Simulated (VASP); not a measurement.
Output of a VASP run:

**OSZICAR**
```
       N       E                     dE             d eps       ncg     rms          rms(c)
DAV:   1     0.132109611736E+03    0.13211E+03   -0.73785E+03  7426   0.991E+02
DAV:   2     0.260114412563E-01   -0.13208E+03   -0.12900E+03  8204   0.302E+02
DAV:   3    -0.905633335841E+01   -0.90823E+01   -0.90226E+01  9146   0.850E+01
DAV:   4    -0.923344750185E+01   -0.17711E+00   -0.17705E+00  8552   0.147E+01
DAV:   5    -0.924002249245E+01   -0.65750E-02   -0.65749E-02  9900   0.243E+00    0.466E+00
DAV:   6    -0.874998326418E+01    0.49004E+00   -0.15015E+00 10948   0.928E+00    0.333E+00
DAV:   7    -0.875051681550E+01   -0.53355E-03   -0.14939E-01  7816   0.220E+00    0.187E+00
DAV:   8    -0.875389449260E+01   -0.33777E-02   -0.15850E-02  8066   0.163E+00    0.189E-01
DAV:   9    -0.875363300446E+01    0.26149E-03   -0.28890E-03 11700   0.549E-01    0.927E-02
DAV:  10    -0.875380611300E+01   -0.17311E-03   -0.33669E-04  7802   0.138E-01    0.394E-02
DAV:  11    -0.875381986756E+01   -0.13755E-04   -0.71818E-05  8880   0.105E-01    0.181E-02
DAV:  12    -0.875382081637E+01   -0.94881E-06   -0.44029E-06  9386   0.200E-02
   1 F= -.87538208E+01 E0= -.87538208E+01  d E =-.875382E+01
```

### OUTCAR
```
------------------------ aborting loop because EDIFF is reached ----------------------------------------
  FORCE on cell =-STRESS in cart. coord.  units (eV):
  Direction    XX          YY          ZZ          XY          YZ          ZX
  --------------------------------------------------------------------------------------
  Total        0.4678394      0.4796402      0.4209015      0.0198343     -0.0117290     -0.0108236
  in kB       14.2500179     14.6094594     12.8203245      0.6041377     -0.3572571     -0.3296782
  external PRESSURE =      13.8932673 kB  Pullay stress =       0.0000000 kB
  volume of cell :       52.60
      direct lattice vectors                 reciprocal lattice vectors
     0.000000000  2.973861000  2.973861000    -0.168131597  0.168131597  0.168131597
     2.973861000  0.000000000  2.973861000     0.168131597 -0.168131597  0.168131597
     2.973861000  2.973861000  0.000000000     0.168131597  0.168131597 -0.168131597
  FREE ENERGIE OF THE ION-ELECTRON SYSTEM (eV)
  ---------------------------------------------------
  free  energy   TOTEN  =        -8.7538208164 eV

  energy  without entropy=       -8.7538208164  energy(sigma->0) =       -8.75382082

 reached required accuracy - stopping structural energy minimisation
```
(Selected blocks of OUTCAR.)

### POSCAR
```
PbS
1
    0.0000000000     2.9738610000     2.9738610000
    2.9738610000     0.0000000000     2.9738610000
    2.9738610000     2.9738610000     0.0000000000
Pb S
1 1
Direct
  0.0033070000   0.0042660000  -0.0168330000
  0.4966930000   0.4957340000   0.5168330000
```

Problem. Write an INCAR and KPOINTS that could have produced this output.

Solution. This is not unique; one that fits is the input of the run itself, PBE GGA, plane waves, VASP's PBE PAW potentials (set 64).

KPOINTS:
```
Automatic mesh
0
gamma
8 8 8
0 0 0
```

### INCAR
```
SYSTEM = PbS
PREC = Accurate
ENCUT = 300
EDIFF = 1E-6
NELM = 100
ALGO = Normal
LREAL = .FALSE.
LASPH = .TRUE.
ISMEAR = 0
SIGMA = 0.02
GGA = PE
LMAXMIX = 4
LWAVE = .FALSE.
LCHARG = .FALSE.
ISIF = 2
IBRION = 2
NSW = 50
EDIFFG = -0.1
```

POTCAR, in this order: Pb_d S (PBE.64 set). Program: vasp_std.

At this cut-off the stress carries a Pulay error, which pulls relaxed volumes low.

The structure is a typed PbS crystal. The cell was not relaxed at this level, atoms are displaced from their ideal sites. The run is one of a series of settings (EDIFFG = -0.1, IBRION = 2, NSW = 50 against the base run), some of them coarse on purpose.
